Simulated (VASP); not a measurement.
## The (0 0 1) face of ZrSeS in VASP

How does the (0 0 1) face of ZrSeS behave as a surface? The start is a computed cell from the Materials Project.

Program: VASP 6.6.1. Level of theory: PBEsol; plane waves and PAW (Zr_sv, Se, S), in the first sound run; inputs show where later runs differ. Results are calculated unless marked as measured.

## 1. Set-up

It takes space group P3m1 (No. 156, trigonal). The conventional cell has a = 3.750 Å, b = 3.750 Å, c = 6.235 Å, α = 90.00°, β = 90.00°, γ = 120.00°. Zr has 3 S at 2.57 Å and 3 Se at 2.70 Å nearest. Nearest to Se lie 3 Zr at 2.70 Å. Nearest to S lie 3 Zr at 2.57 Å. Farther neighbours and most contacts between anions are not listed.

Structure file:

```xyz
3
Lattice="3.7500 0.0000 0.0000 -1.8750 3.2476 0.0000 0.0000 0.0000 6.2348" Properties=species:S:1:pos:R:3 pbc="T T T"
Zr    0.0000    0.0000    0.0780
Se    1.8750    1.0825    4.6972
S     0.0000    2.1651    1.4596
```

## 2. The bulk reference

The surface energy counts from the bulk crystal, run with the slab's cutoff and functional on a dense mesh.

File INCAR:

```
SYSTEM = ZrSeS
PREC = Normal
ENCUT = 300
EDIFF = 1E-05
NELM = 120
ISMEAR = 0
SIGMA = 0.05
LREAL = .FALSE.
ALGO = Fast
GGA = PS
NBANDS = 18
LORBIT = 11
LWAVE = .FALSE.
LCHARG = .FALSE.
KPAR = 2
```

File POSCAR:

```
ZrSeS
1.0
    3.7500238339      0.0000000000      0.0000000000
   -1.8750119169      3.2476159049      0.0000000000
    0.0000000000      0.0000000000      6.2348208942
Zr Se S
1 1 1
Direct
    0.0000000000      0.0000000000      0.0125095500
    0.6666666667      0.3333333333      0.7533784300
    0.3333333333      0.6666666667      0.2341120300
```

File KPOINTS:

```
Automatic mesh
0
Gamma
13 13 7
0 0 0
```

The projector-augmented-wave data sets are Zr_sv, Se and S (PBE family, release 64).

Run with:

```console
$ mpirun -np 2 vasp_std
```

The log of the run:

```text
[banner, memory and clock lines left out]
running    2 mpi-ranks, on    1 nodes
 distrk:  each k-point on    1 cores,    2 groups
 distr:  one band on    1 cores,    1 groups

 POSCAR found type information on POSCAR ZrSeS
 POSCAR found :  3 types and       3 ions
|                                                                             |
|               ----> ADVICE to this user running VASP <----                  |
|                                                                             |
|     You enforced a specific xc type in the INCAR file but a different       |
|     [... a line on the potential file left out ...]
|     I HOPE YOU KNOW WHAT YOU ARE DOING!                                     |
|                                                                             |

 LDA part: xc-table for (Slater+PW92), standard interpolation
 POSCAR, INCAR and KPOINTS ok, starting setup
 FFT: planning ... GRIDC
 FFT: planning ... GRID_SOFT
 FFT: planning ... GRID
 WAVECAR not read
 entering main loop
       N       E                     dE             d eps       ncg     rms          rms(c)
DAV:   1     0.113785693170E+03    0.11379E+03   -0.88129E+03  4616   0.804E+02
DAV:   2    -0.168104915613E+02   -0.13060E+03   -0.12812E+03  5950   0.227E+02
DAV:   3    -0.234471494581E+02   -0.66367E+01   -0.66102E+01  7632   0.464E+01
DAV:   4    -0.235352016833E+02   -0.88052E-01   -0.87948E-01  6292   0.519E+00
DAV:   5    -0.235373299859E+02   -0.21283E-02   -0.21278E-02  7098   0.643E-01    0.145E+01
RMM:   6    -0.216993963653E+02    0.18379E+01   -0.32317E+00  5110   0.961E+00    0.661E+00
RMM:   7    -0.216530408998E+02    0.46355E-01   -0.98528E-01  6188   0.452E+00    0.285E+00
RMM:   8    -0.216551546500E+02   -0.21138E-02   -0.22851E-01  6655   0.264E+00    0.709E-01
RMM:   9    -0.216568419298E+02   -0.16873E-02   -0.11765E-01  6947   0.163E+00    0.632E-01
RMM:  10    -0.216517001011E+02    0.51418E-02   -0.34783E-02  6589   0.113E+00    0.220E-01
RMM:  11    -0.216534063367E+02   -0.17062E-02   -0.17663E-02  7891   0.563E-01    0.204E-01
RMM:  12    -0.216536716529E+02   -0.26532E-03   -0.55793E-03  7866   0.350E-01    0.519E-02
RMM:  13    -0.216539341247E+02   -0.26247E-03   -0.25106E-03  8256   0.194E-01    0.429E-02
RMM:  14    -0.216540362343E+02   -0.10211E-03   -0.88690E-04  7829   0.113E-01    0.650E-02
WARNING in EDDRMM: call to ZHEGV failed, returncode =   6  3      6
RMM:  15    -0.216540514524E+02   -0.15218E-04   -0.32042E-04  7588   0.759E-02    0.744E-02
RMM:  16    -0.216540616053E+02   -0.10153E-04   -0.12220E-04  7060   0.516E-02    0.688E-02
RMM:  17    -0.216540648157E+02   -0.32104E-05   -0.56271E-05  6006   0.352E-02
   1 F= -.21654065E+02 E0= -.21654065E+02  d E =-.788862E-17
```

Run time: 10 s. Hardware: 2 MPI ranks of Intel Xeon 6975P-C (Granite Rapids), shared host; peak memory 0.36 GiB; 19 s of CPU time.

The logs omit lines about the potential files and the build; timing stands in the text.

Parts of OUTCAR (step 2):

```text
ion  position               nearest neighbor table
   1  0.000  0.000  0.013-   3 2.57   3 2.57   3 2.57   2 2.70   2 2.70   2 2.70
   2  0.667  0.333  0.753-   1 2.70   1 2.70   1 2.70
   3  0.333  0.667  0.234-   1 2.57   1 2.57   1 2.57

  LATTYP: Found a hexagonal cell.
 ALAT       =     3.7500238339
 C/A-ratio  =     1.6626083381

 Subroutine GETGRP returns: Found  6 space group operations
 (whereof  6 operations were pure point group operations)

The static configuration has the point symmetry C_3v.

 Found    126 irreducible k-points:

   k-points           NKPTS =    126   k-points in BZ     NKDIM =    126   number of bands    NBANDS=     18

   dimension x,y,z NGX =    16 NGY =   16 NGZ =   28
   dimension x,y,z NGXF=    32 NGYF=   32 NGZF=   56

   ENCUT  =  300.0 eV  22.05 Ry    4.70 a.u.   5.30  5.30  8.81*2*pi/ulx,y,z

   NELECT =      24.0000    total number of electrons

 k-points in reciprocal lattice and weights: Automatic mesh
   0.00000000  0.00000000  0.00000000       0.001
   0.07692308  0.00000000  0.00000000       0.005
   0.15384615 -0.00000000  0.00000000       0.005
   0.23076923 -0.00000000  0.00000000       0.005
   0.30769231 -0.00000000  0.00000000       0.005
   0.38461538  0.00000000  0.00000000       0.005
   0.46153846  0.00000000  0.00000000       0.005
   0.07692308  0.07692308  0.00000000       0.005
   0.15384615  0.07692308  0.00000000       0.010
[...]
0.38461538  0.23076923  0.42857143       0.010
   0.30769231  0.30769231  0.42857143       0.010

 average (electrostatic) potential at core
       1 -80.0154       2 -53.1908       3 -86.9263

 E-fermi :   4.2102

 k-point     1 :       0.0000    0.0000    0.0000
  band No.  band energies     occupation
    ...
      8       1.0429      2.00000
      9       1.0429      2.00000
     10       3.7228      2.00000
     11       3.9388      2.00000
     12       3.9388      2.00000
     13       5.1560      0.00000
     14       5.1560      0.00000
     15       5.8563      0.00000
     16       8.5650      0.00000
     17       8.7735      0.00000
    ...

 k-point     2 :       0.0769    0.0000    0.0000
  band No.  band energies     occupation
    ...
      8       0.9616      2.00000
      9       1.0753      2.00000
     10       3.4400      2.00000
     11       3.7251      2.00000
     12       3.7728      2.00000
     13       5.2406      0.00000
     14       5.3917      0.00000
     15       5.9455      0.00000
     16       8.2524      0.00000
     17       8.5349      0.00000
    ...

 k-point     3 :       0.1538   -0.0000    0.0000
  band No.  band energies     occupation
    ...
      8       0.7875      2.00000
      9       1.1587      2.00000
     10       2.5267      2.00000
     11       3.3506      2.00000
     12       3.7441      2.00000
     13       5.2025      0.00000
     14       5.8164      0.00000
     15       6.1604      0.00000
     16       8.0606      0.00000
     17       8.5084      0.00000
    ...

  Total       -1.5133059     -1.5133059     -0.6861599     -0.0000000      0.0000000      0.0000000
  in kB      -31.9311554    -31.9311554    -14.4781561     -0.0000000      0.0000000      0.0000000
  external PRESSURE =     -26.1134890 kB  Pullay stress =       0.0000000 kB

  energy-cutoff  :      300.00
  volume of cell :       75.93
      direct lattice vectors                 reciprocal lattice vectors
     3.750023834  0.000000000  0.000000000     0.266664972  0.153959093  0.000000000
    -1.875011917  3.247615905  0.000000000     0.000000000  0.307918187  0.000000000
     0.000000000  0.000000000  6.234820894     0.000000000  0.000000000  0.160389531

 POSITION                                       TOTAL-FORCE (eV/Angst)
 -----------------------------------------------------------------------------------
      0.00000      0.00000      0.07799         0.000000      0.000000      0.094990
      1.87501      1.08254      4.69718        -0.000000     -0.000000      0.044651
     -0.00000      2.16508      1.45965        -0.000000      0.000000     -0.139640
 -----------------------------------------------------------------------------------
    total drift:                                0.000005      0.000014     -0.003114

  FREE ENERGIE OF THE ION-ELECTRON SYSTEM (eV)
  ---------------------------------------------------
  free  energy   TOTEN  =       -21.6540648157 eV

  energy  without entropy=      -21.6540648157  energy(sigma->0) =      -21.65406482

 total charge
# of ion       s       p       d       tot
------------------------------------------
    1        2.168   6.005   1.451   9.625
    2        1.465   2.377   0.027   3.869
    3        1.337   2.392   0.000   3.729
--------------------------------------------------
tot          4.970  10.775   1.478  17.223

[... 3 further parts left out ...]
```

The gap is read on the k-mesh alone, so it is an upper bound where the band edges lie off the mesh. The PAW data sets were made with PBE, which is usual practice but a small mismatch for other functionals.

This step gave:

```
electronic cycles                               : 17
electrons                                       : 24
free energy (TOTEN)                             : -21.65 eV
Fermi energy                                    : 4.210 eV
labelled metallic, from the levels on this mesh : no
gap on the k-mesh                               : 0.6338 eV
least direct gap on the k-mesh                  : 1.217 eV
```

Force by atom:

```
atom  x (eV/Å)  y (eV/Å)  z (eV/Å)   size
 Zr1     0.000     0.000     0.095  0.095
 Se2     0.000     0.000     0.045  0.045
  S3     0.000     0.000    -0.140  0.140
```

The bulk cell was not relaxed and keeps forces of up to 0.14 eV/Å. A relaxed slab gains this strain too, so surface energies counted from it come out too low.

Energy at zero smearing: -21.65406 eV.

[end of part 1 of 5]

[Lines on the potential files, build, host, timing and source positions are cut from VASP's logs without a mark.]

[Logs are printed without paths, hosts, clocks, repeated set-up lines and the standing remarks that a program may print on its own settings, such as how far it seeks lower states.]

[Hosts, paths, dates, database ids (printed as entryN), source tags and the programs' standing remarks are cut or masked in the printed files.]

[In band tables of VASP the shares of atoms and orbitals are scaled to a sum of 1 inside the atoms' spheres.]

[Runs that stopped without an error message from VASP are left out.]
